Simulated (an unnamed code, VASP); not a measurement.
# Cross-check of GeS (honeycomb GeS, 1 layer) between VASP and the unnamed code, part 2 of 2

Wanted: the spread between two codes on one cell, functional and k mesh. Of the first pair: The structure shown is the start of the unnamed-code relaxation below; VASP solves that cell, so the two are compared at the walk's first step.

VASP 6.6.1 and the unnamed code.

So far: The structure; the unnamed code: relaxation, PBE; VASP: single point, PBE, start cell, pair 1.

**3. VASP: single point, PBE, start cell, pair 1 (continued)**

Level of this step: PBE; plane waves and PAW (S, Ge_d) (VASP).

Numbers of over 12 decimals in the logs are rounded to 6 here.

Parts of OUTCAR (step 3):

```text
ion  position               nearest neighbor table
   1  0.667  0.333  0.463-   2 2.43   2 2.43   2 2.43
   2  0.333  0.667  0.537-   1 2.43   1 2.43   1 2.43

  LATTYP: Found a hexagonal cell.
 ALAT       =     3.4900000000
 C/A-ratio  =     5.2607449857

 Subroutine GETGRP returns: Found  6 space group operations
 (whereof  6 operations were pure point group operations)

The static configuration has the point symmetry C_3v.

 Found     19 irreducible k-points:

   k-points           NKPTS =     19   k-points in BZ     NKDIM =     19   number of bands    NBANDS=     16

   dimension x,y,z NGX =    24 NGY =   24 NGZ =  126
   dimension x,y,z NGXF=    48 NGYF=   48 NGZF=  252

   ENCUT  =  410.0 eV  30.13 Ry    5.49 a.u.   5.76  5.76 30.31*2*pi/ulx,y,z

   NELECT =      20.0000    total number of electrons

 k-points in reciprocal lattice and weights: Automatic mesh
   0.00000000  0.00000000  0.00000000       0.007
   0.08333333  0.00000000  0.00000000       0.042
   0.16666667  0.00000000  0.00000000       0.042
   0.25000000  0.00000000  0.00000000       0.042
   0.33333333  0.00000000  0.00000000       0.042
   0.41666667  0.00000000  0.00000000       0.042
   0.50000000  0.00000000  0.00000000       0.021
   0.08333333  0.08333333  0.00000000       0.042
   0.16666667  0.08333333  0.00000000       0.083
[...]
0.33333333  0.25000000  0.00000000       0.083
   0.33333333  0.33333333  0.00000000       0.014

 dipolmoment           0.000000      0.000000     -0.042337 electrons x Angstroem

 average (electrostatic) potential at core
       1 -94.6715       2 -82.1369

 E-fermi :  -2.7177

 k-point     1 :       0.0000    0.0000    0.0000
  band No.  band energies     occupation
    ...
      6     -17.4438      2.00000
      7     -10.1648      2.00000
      8      -4.3572      2.00000
      9      -4.3572      2.00000
     10      -4.2723      2.00000
     11      -0.9279      0.00000
     12       1.2311      0.00000
     13       1.2311      0.00000
     14       1.5501      0.00000
     15       2.0972      0.00000
    ...

 k-point     2 :       0.0833    0.0000    0.0000
  band No.  band energies     occupation
    ...
      6     -17.3621      2.00000
      7     -10.1304      2.00000
      8      -4.9560      2.00000
      9      -4.4812      2.00000
     10      -4.1777      2.00000
     11      -0.5772      0.00000
     12       0.9839      0.00000
     13       1.3514      0.00000
     14       1.6931      0.00000
     15       2.2259      0.00000
    ...

 k-point     3 :       0.1667    0.0000    0.0000
  band No.  band energies     occupation
    ...
      6     -17.1234      2.00000
      7     -10.0683      2.00000
      8      -6.0092      2.00000
      9      -4.7862      2.00000
     10      -4.0685      2.00000
     11      -0.5642      0.00000
     12       0.9810      0.00000
     13       1.5889      0.00000
     14       2.0899      0.00000
     15       2.5450      0.00000
    ...

  Total       -0.1131581     -0.1131581     -0.1295276      0.0000000      0.0000000      0.0000000
  in kB       -0.9361425     -0.9361427     -1.0715650      0.0000000      0.0000000      0.0000000
  external PRESSURE =      -0.9812834 kB  Pullay stress =       0.0000000 kB

  energy-cutoff  :      410.00
  volume of cell :      193.67
      direct lattice vectors                 reciprocal lattice vectors
     3.490000000  0.000000000  0.000000000     0.286532951  0.165429858  0.000000000
    -1.745000000  3.022429000  0.000000000     0.000000000  0.330859716  0.000000000
     0.000000000  0.000000000 18.360000000     0.000000000  0.000000000  0.054466231

 POSITION                                       TOTAL-FORCE (eV/Angst)
 -----------------------------------------------------------------------------------
      1.74500      1.00748      8.50000         0.000000     -0.000000      0.047044
     -0.00000      2.01495      9.86000        -0.000000      0.000000     -0.047044
 -----------------------------------------------------------------------------------
    total drift:                                0.000000      0.000553      0.002167

  FREE ENERGIE OF THE ION-ELECTRON SYSTEM (eV)
  ---------------------------------------------------
  free  energy   TOTEN  =        -9.0563246244 eV

  energy  without entropy=       -9.0563246244  energy(sigma->0) =       -9.05632462

 vacuum level on the upper side and lower side of the slab         1.831         2.557

 total charge
# of ion       s       p       d       tot
------------------------------------------
    1        1.364   2.312   0.000   3.675
    2        1.281   0.877  10.031  12.189
--------------------------------------------------
tot          2.645   3.188  10.031  15.864

[... 3 further parts left out ...]
```

**4. Side by side**

Known differences besides the potentials themselves: the cutoff is 420 eV in the unnamed code and 410 eV in VASP. Total energies have different zeros and are not compared.

Forces (eV/Å; atoms numbered as in POSCAR):

| atom | unnamed code x, y, z | VASP x, y, z |
| --- | --- | --- |
| S1 | 0.000, 0.000, 0.059 | 0.000, 0.000, 0.047 |
| Ge2 | 0.000, 0.000, -0.059 | 0.000, 0.000, -0.047 |

The forces differ by 6.7 meV/Å r.m.s., which is 24.7 % of the r.m.s. force of 0.027 eV/Å (both taken over all components). Where the cell holds vacuum, a pressure given here is an average over it and none of the material.

**5. The unnamed code: relaxation, PBE**

This run makes the geometry at which the two programs are then compared.

The structure compared here is the end of the unnamed-code relaxation.

This is the run of step 2 again, met here at its other cell.

**6. VASP: single point, PBE, cell relaxed in part, pair 2**

The same cell, functional, mesh and smearing now go to VASP, with its own data sets.

The input, INCAR:

```
SYSTEM = GeS
PREC = Accurate
ENCUT = 500
EDIFF = 1E-06
NELM = 120
ISMEAR = -1
SIGMA = 0.05
LREAL = .FALSE.
ALGO = Normal
GGA = PE
NBANDS = 16
LORBIT = 11
LWAVE = .FALSE.
LCHARG = .FALSE.
ISIF = 2
LDIPOL = .TRUE.
IDIPOL = 3
DIPOL = 0.5 0.5 0.5
LVHAR = .TRUE.
LASPH = .TRUE.
GGA_COMPAT = .FALSE.
EFERMI = MIDGAP
NELMDL = -8
```

The input, POSCAR:

```
GeS
1.0
    3.4905663501      0.0000000000      0.0000000000
   -1.7452831751      3.0229191328      0.0000000000
    0.0000000000      0.0000000000     18.3600000000
S Ge
1 1
Direct
    0.6666666667      0.3333333333      0.4631022568
    0.3333333333      0.6666666667      0.5368977432
```

The input, KPOINTS:

```
Automatic mesh
0
Gamma
12 12 1
0 0 0
```

The projector-augmented-wave data sets are S and Ge_d (PBE family, release 64).

Run with:

```sh
$ mpirun -np 1 vasp_std
```

The log of the run:

```text
[... set-up lines as in an earlier step ...]
 entering main loop
       N       E                     dE             d eps       ncg     rms          rms(c)
DAV:   1     0.134607860898E+03    0.13461E+03   -0.93325E+03   608   0.128E+03
DAV:   2     0.983801766723E+01   -0.12477E+03   -0.12126E+03   760   0.277E+02
DAV:   3    -0.866027226995E+01   -0.18498E+02   -0.18438E+02   800   0.108E+02
DAV:   4    -0.925424940443E+01   -0.59398E+00   -0.59362E+00   784   0.229E+01
[...]
DAV:  22    -0.905688974102E+01   -0.36811E-05   -0.10388E-07   608   0.106E-03    0.675E-04
DAV:  23    -0.905689310968E+01   -0.33687E-05   -0.20144E-07   560   0.987E-04    0.284E-04
DAV:  24    -0.905689373226E+01   -0.62258E-06   -0.17449E-08   632   0.433E-04
   1 F= -.90568937E+01 E0= -.90568937E+01  d E =-.769268E-11
```

Parts of OUTCAR (step 6):

```text
  Total       -0.0483917     -0.0483917     -0.0106160      0.0000000     -0.0000000      0.0000000
  in kB       -0.4002085     -0.4002085     -0.0877964      0.0000000     -0.0000000      0.0000000
  external PRESSURE =      -0.2960712 kB  Pullay stress =       0.0000000 kB

 POSITION                                       TOTAL-FORCE (eV/Angst)
 -----------------------------------------------------------------------------------
      1.74528      1.00764      8.50256        -0.000000     -0.000000     -0.007306
     -0.00000      2.01528      9.85744         0.000000      0.000000      0.007306
 -----------------------------------------------------------------------------------
    total drift:                               -0.000000      0.000000     -0.001186

  FREE ENERGIE OF THE ION-ELECTRON SYSTEM (eV)
  ---------------------------------------------------
  free  energy   TOTEN  =        -9.0568937323 eV

  energy  without entropy=       -9.0568937323  energy(sigma->0) =       -9.05689373

[... 1 part as in an earlier step ...]

[... 2 further parts left out ...]
[key lines of the parts left out:]
E-fermi :  -2.7154
```

**7. Comparison**

What differs besides the data sets and the points named for the pairs above, as far as they apply: the cutoff is 420 eV in the unnamed code and 500 eV in VASP; the unnamed code's pressure holds a Pulay correction, VASP's none. Total energies have different zeros and are not compared.

The two programs side by side:

| quantity | unnamed code | VASP | difference |
| --- | --- | --- | --- |
| pressure (GPa) | -0.01 | -0.03 | +0.02 |
| gap on the k mesh (eV) | 2.519 | 2.523 | -0.003 |

The largest component of a force difference here is 9 meV/Å. A gap on the mesh is an upper bound, since the band edges may lie between its points. Where the cell holds vacuum, a pressure given here is an average over it and none of the material.

**8. Results**

```
r.m.s. force difference (single point, PBE, start cell, pair 1)                   : 6.7 meV/Å
difference in gap on the k mesh (single point, PBE, cell relaxed in part, pair 2) : -0.0032 eV
```

What this shows: The r.m.s. force difference is 6.7 meV/Å (single point, PBE, start cell, pair 1), within the 12 meV/Å picked in this series as the mark of a large difference. How closely two codes agree says nothing of how well the functional describes the real material.

[Lines on the potential files, build, host, timing and source positions are cut from VASP's logs without a mark.]

[Logs are printed without paths, hosts, clocks, repeated set-up lines and the standing remarks that a program may print on its own settings, such as how far it seeks lower states.]

[Hosts, paths, dates, database ids (printed as entryN), source tags and the programs' standing remarks are cut or masked in the printed files.]

[VASP runs that did not converge can be left out without a line of their own.]
